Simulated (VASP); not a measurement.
SiC (zinc blende), at 0.96 of the tabulated volume:

```yaml
crystal:
  lattice:
    - [0.00000, 2.15054, 2.15054]
    - [2.15054, 0.00000, 2.15054]
    - [2.15054, 2.15054, 0.00000]
  atoms:
    - { symbol: Si, position: [0.00000, 0.00000, 0.00000] }
    - { symbol: C, position: [0.25000, 0.25000, 0.25000] }
```

The lowest empty band near X, direction across the valley's axis, from mBJ (TB09) with spin-orbit coupling in VASP (PAW); its two spin partners are averaged. The gap over the points computed is 2.31 eV, and the next band on that side lies 2.95 eV away at the edge.

Settings: 520 eV cut-off, 12×12×12 Γ-centred mesh, Gaussian smearing of 0.050 eV, potentials Si C.

```json
[
 {"distance from the edge in k (1/Å)": "0.018", "distance in energy (meV)": "4.9"},
 {"distance from the edge in k (1/Å)": "0.025", "distance in energy (meV)": "9.5"},
 {"distance from the edge in k (1/Å)": "0.035", "distance in energy (meV)": "18.6"},
 {"distance from the edge in k (1/Å)": "0.050", "distance in energy (meV)": "37.9"},
 {"distance from the edge in k (1/Å)": "0.070", "distance in energy (meV)": "73.9"}
]
```

**Question.** Fit E(1 + αE) = ħ²k²/2m* (ħ²/2m0 = 3.810 eV Å²) and predict the row at 0.095 1/Å.

**Answer.** The rows don't resolve α, so a parabola serves: the electron mass is m* = 0.252 m0, and so 136.3 meV. The run gave 135.2 meV, -1.1 meV from the fit.

Left out are points under 3 meV from the edge, since the levels carry 0.1 meV, and points farther than half the way to the next band.

The compound is SiC in the zinc blende structure. The cell was not relaxed at this level.
